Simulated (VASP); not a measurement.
Write the native input for VASP 6.6.1 that does the following.

```
Task                   : single point
Functional             : r2SCAN
Potentials or basis    : VASP PAW PBE potentials, release 64 (K_sv, Al, Te)
Cutoff                 : 520 eV
k mesh                 : 6 × 6 × 6
Occupations            : fermi-dirac, width 0.05 eV
Spin                   : no spin polarisation
Dipole correction      : no
Further INCAR settings : ALGO = Normal; EDIFF = 1e-06; NBANDS = 23
```

Crystal: KAlTe3.

```xyz
5
Lattice="5.4797 0.0000 0.0000 0.0000 5.4797 0.0000 0.0000 0.0000 5.4797" Properties=species:S:1:pos:R:3 pbc="T T T"
K     0.0000    0.0000    0.0000
Al    2.7399    2.7399    2.7399
Te    2.7399    2.7399    0.0000
Te    0.0000    2.7399    2.7399
Te    2.7399    0.0000    2.7399
```

The input as run:

POSCAR

```
KAlTe3
1.0
    5.4797404066      0.0000000000      0.0000000000
    0.0000000000      5.4797404066      0.0000000000
    0.0000000000      0.0000000000      5.4797404066
K Al Te
1 1 3
Direct
    0.0000000000      0.0000000000      0.0000000000
    0.5000000000      0.5000000000      0.5000000000
    0.5000000000      0.5000000000      0.0000000000
    0.0000000000      0.5000000000      0.5000000000
    0.5000000000      0.0000000000      0.5000000000
```

INCAR.step1

```
PREC     = Accurate       # precision mode
ENCUT    = 520            # plane-wave cutoff, eV
ISMEAR   = -1             # smearing method
SIGMA    = 0.05           # smearing width, eV
LREAL    = False          # projectors in reciprocal space
LASPH    = True           # aspherical terms in the spheres
NELM     = 100            # most SCF steps
NBANDS   = 23             # bands
GGA      = PE             # functional
ALGO     = Normal         # electronic algorithm
EDIFF    = 1E-4           # SCF threshold, eV
LWAVE    = True           # write WAVECAR
LCHARG   = False          # write CHGCAR
```

INCAR.step2

```
PREC     = Accurate       # precision mode
ENCUT    = 520            # plane-wave cutoff, eV
EDIFF    = 1E-6           # SCF threshold, eV
ISMEAR   = -1             # smearing method
SIGMA    = 0.05           # smearing width, eV
LREAL    = False          # projectors in reciprocal space
LASPH    = True           # aspherical terms in the spheres
NELM     = 100            # most SCF steps
ALGO     = Normal         # electronic algorithm
ISIF     = 2              # what is computed and relaxed
LWAVE    = False          # write WAVECAR
LCHARG   = False          # write CHGCAR
METAGGA  = R2SCAN         # meta-GGA
LMIXTAU  = True         
NBANDS   = 23             # bands
ISTART   = 1
```

KPOINTS

```
regular mesh
0
Gamma
  6 6 6
```

Potentials or basis: VASP PAW PBE potentials, release 64 (K_sv, Al, Te).

Command:

```bash
$ cat potpaw_PBE.64/K_sv/POTCAR potpaw_PBE.64/Al/POTCAR potpaw_PBE.64/Te/POTCAR > POTCAR
$ cp INCAR.step1 INCAR
$ mpirun -np 1 vasp_std > vasp.out
$ cp INCAR.step2 INCAR
$ mpirun -np 1 vasp_std > vasp.out
```

Results of the run:

- Pressure: 0.0 GPa
- Band gap on the k mesh: zero (band 15 reaches 4.54 eV, above the bottom of band 16 at 3.21 eV)

Caveat: the PAW data sets were made with another functional, which shifts forces and pressure a little; spin-orbit coupling is left out, which moves the levels of the heavy elements.

It took 4.1 min on 1 thread of Intel(R) Xeon(R) Platinum 8259CL CPU @ 2.50GHz (Skylake/Cascade Lake), on a shared host, peak memory 0.33 GiB.
